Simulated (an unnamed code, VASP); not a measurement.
# TiS2 (2H TiS2 monolayer): VASP beside the unnamed code, part 2 of 2

One calculation is typed for both programs; each brings its own data sets. How far apart do they land? Of the first pair: The structure shown is the end of the unnamed-code relaxation below.

VASP 6.6.1 and the unnamed code.

So far: Set-up; the unnamed code: relaxation, PBE; VASP: single point, PBE, cell relaxed in part, pair 1; Side by side.

**6. VASP: single point, PBE, start cell, pair 2**

Level of this step: PBE, no spin polarisation; plane waves and PAW (Ti_sv, S) (VASP).

The same cell, functional, mesh and smearing now go to VASP, with its own data sets.

INCAR reads:

```
SYSTEM = TiS2
PREC = Accurate
ENCUT = 400
EDIFF = 1E-06
NELM = 120
ISMEAR = -1
SIGMA = 0.05
LREAL = .FALSE.
ALGO = Normal
GGA = PE
NBANDS = 18
LASPH = .TRUE.
LORBIT = 11
LWAVE = .FALSE.
LCHARG = .FALSE.
ISIF = 2
GGA_COMPAT = .FALSE.
EFERMI = MIDGAP
```

POSCAR reads:

```
TiS2
1.0
    3.3761000000      0.0000000000      0.0000000000
   -1.6880500000      2.9237880000      0.0000000000
    0.0000000000      0.0000000000     16.4300000000
Ti S
1 2
Direct
    0.0000000000      0.0000000000      0.5000000000
    0.3333333333      0.6666666667      0.6044502130
    0.3333333333      0.6666666667      0.3955497870
```

KPOINTS reads:

```
Automatic mesh
0
Gamma
6 6 1
0 0 0
```

The projector-augmented-wave data sets are Ti_sv and S (PBE family, release 64).

The run is started by

```console
$ mpirun -np 1 vasp_std
```

Numbers of over 12 decimals in the logs are rounded to 6 here.

The log of the run:

```text
[... set-up lines as in an earlier step ...]
 entering main loop
       N       E                     dE             d eps       ncg     rms          rms(c)
DAV:   1     0.159687837885E+03    0.15969E+03   -0.10498E+04   300   0.933E+02
DAV:   2     0.415346956523E+00   -0.15927E+03   -0.15636E+03   316   0.257E+02
DAV:   3    -0.218632419438E+02   -0.22279E+02   -0.21546E+02   428   0.862E+01
DAV:   4    -0.232387697848E+02   -0.13755E+01   -0.13720E+01   326   0.189E+01
[...]
DAV:  21    -0.189079669205E+02   -0.13281E-04   -0.19386E-06   264   0.782E-03    0.255E-03
DAV:  22    -0.189079696504E+02   -0.27299E-05   -0.50414E-07   204   0.424E-03    0.736E-04
DAV:  23    -0.189079701563E+02   -0.50588E-06   -0.65009E-08   150   0.161E-03
   1 F= -.18907970E+02 E0= -.18907128E+02  d E =-.168526E-02
```

Hardware: 1 MPI rank of Intel Xeon Platinum 8259CL at 2.50GHz (Skylake/Cascade Lake), shared host.

OUTCAR, selected parts (step 6):

```text
  Total       -2.2156768     -2.2156763     -8.8646562      0.0000000     -0.0000000     -0.0000000
  in kB      -21.8886137    -21.8886082    -87.5737071      0.0000000     -0.0000000     -0.0000000
  external PRESSURE =     -43.7836430 kB  Pullay stress =       0.0000000 kB

 POSITION                                       TOTAL-FORCE (eV/Angst)
 -----------------------------------------------------------------------------------
      0.00000      0.00000      8.21500         0.000000     -0.000000      0.000000
     -0.00000      1.94919      9.93112        -0.000000      0.000000     -2.560739
     -0.00000      1.94919      6.49888        -0.000000      0.000000      2.560739
 -----------------------------------------------------------------------------------
    total drift:                                0.000000     -0.000000     -0.000000

  FREE ENERGIE OF THE ION-ELECTRON SYSTEM (eV)
  ---------------------------------------------------
  free  energy   TOTEN  =       -18.9079701563 eV

  energy  without entropy=      -18.9062848982  energy(sigma->0) =      -18.90712753

[... 3 further parts left out ...]
[key lines of the parts left out:]
E-fermi :  -2.2259
```

**7. Comparison**

What differs besides the data sets and the points named for the pairs above, as far as they apply: the cutoff is 420 eV in the unnamed code and 400 eV in VASP. Total energies have different zeros and are not compared.

Forces (eV/Å; atoms numbered as in POSCAR):

```tsv
atom	unnamed code x, y, z	VASP x, y, z
Ti1	0.000, 0.000, 0.000	0.000, 0.000, 0.000
S2	0.000, 0.000, -2.567	0.000, 0.000, -2.561
S3	0.000, 0.000, 2.567	0.000, 0.000, 2.561
```

The forces differ by 3.2 meV/Å r.m.s., which is 0.3 % of the r.m.s. force of 1.207 eV/Å (both taken over all components). Where the cell holds vacuum, a pressure given here is an average over it and none of the material.

**8. The unnamed code: relaxation, PBE**

This run makes the geometry at which the two programs are then compared.

The structure compared here is the end of the unnamed-code relaxation.

This is the run of step 5 again, met here at its other cell.

**9. VASP: single point, PBE, cell relaxed in part, pair 3**

The same cell, functional, mesh and smearing now go to VASP, with its own data sets.

INCAR: that of step 6 with these lines changed.

```diff
@@ -2,3 +2,3 @@
 PREC = Accurate
-ENCUT = 400
+ENCUT = 500
 EDIFF = 1E-06
```

POSCAR reads:

```
TiS2
1.0
    3.3455903801      0.0000000000      0.0000000000
   -1.6727951900      2.8973662598      0.0000000000
    0.0000000000      0.0000000000     16.4300000000
Ti S
1 2
Direct
    0.0000000000      0.0000000000      0.5000000000
    0.3333333333      0.6666666667      0.5917060375
    0.3333333333      0.6666666667      0.4082939625
```

KPOINTS is that of step 6.

The run is started by

```console
$ mpirun -np 1 vasp_std
```

The log of the run:

```text
[... set-up lines as in an earlier step ...]
 entering main loop
       N       E                     dE             d eps       ncg     rms          rms(c)
DAV:   1     0.167896056711E+03    0.16790E+03   -0.11533E+04   308   0.109E+03
DAV:   2     0.270263167324E+01   -0.16519E+03   -0.16204E+03   306   0.266E+02
DAV:   3    -0.220727351217E+02   -0.24775E+02   -0.23768E+02   436   0.902E+01
DAV:   4    -0.231912774247E+02   -0.11185E+01   -0.11161E+01   328   0.183E+01
[...]
DAV:  21    -0.195219557283E+02   -0.41983E-05   -0.22856E-07   210   0.232E-03    0.180E-03
DAV:  22    -0.195219573662E+02   -0.16379E-05   -0.14436E-07   172   0.270E-03    0.648E-04
DAV:  23    -0.195219576679E+02   -0.30173E-06   -0.20497E-08   154   0.822E-04
   1 F= -.19521958E+02 E0= -.19521905E+02  d E =-.105568E-03
```

OUTCAR, selected parts (step 9):

```text
  Total       -0.0312874     -0.0312874     -0.0417636     -0.0000000      0.0000000     -0.0000000
  in kB       -0.3147503     -0.3147503     -0.4201406     -0.0000000      0.0000000     -0.0000000
  external PRESSURE =      -0.3498804 kB  Pullay stress =       0.0000000 kB

 POSITION                                       TOTAL-FORCE (eV/Angst)
 -----------------------------------------------------------------------------------
      0.00000      0.00000      8.21500        -0.000000      0.000000      0.000000
     -0.00000      1.93158      9.72173        -0.000000      0.000000     -0.004802
     -0.00000      1.93158      6.70827         0.000000     -0.000000      0.004802
 -----------------------------------------------------------------------------------
    total drift:                                0.000000     -0.000000     -0.000000

  FREE ENERGIE OF THE ION-ELECTRON SYSTEM (eV)
  ---------------------------------------------------
  free  energy   TOTEN  =       -19.5219576679 eV

  energy  without entropy=      -19.5218521000  energy(sigma->0) =      -19.52190488

[... 2 parts as in an earlier step ...]

[... 1 further part left out ...]
[key lines of the parts left out:]
E-fermi :  -2.2795
```

**10. Differences**

The two programs side by side:

```tsv
quantity	unnamed code	VASP	difference
pressure (GPa)	-0.01	-0.03	+0.03
gap on the k mesh (eV)	0.828	0.835	-0.007
```

A gap on the mesh is an upper bound, since the band edges may lie between its points. Where the cell holds vacuum, a pressure given here is an average over it and none of the material.

**11. What came out**

```
difference in gap on the k mesh (single point, PBE, cell relaxed in part, pair 1) : -0.0057 eV
r.m.s. force difference (single point, PBE, start cell, pair 2)                   : 0.26 % of the r.m.s. force
difference in gap on the k mesh (single point, PBE, cell relaxed in part, pair 3) : -0.0073 eV
```

**Reading.** The difference in gap on the k mesh is -0.0073 eV (single point, PBE, cell relaxed in part, pair 3), within the 0.08 eV picked in this series as the mark of a large difference. Pairs 1 and 3 hold one cell, so they aren't independent. Such differences can come from data sets, numerical settings and the points named under the comparisons, not from the functional's error against experiment.

[Lines on the potential files, build, host, timing and source positions are cut from VASP's logs without a mark.]

[Logs are printed without paths, hosts, clocks, repeated set-up lines and the standing remarks that a program may print on its own settings, such as how far it seeks lower states.]

[Hosts, paths, dates, database ids (printed as entryN), source tags and the programs' standing remarks are cut or masked in the printed files.]

[VASP runs that did not converge can be left out without a line of their own.]
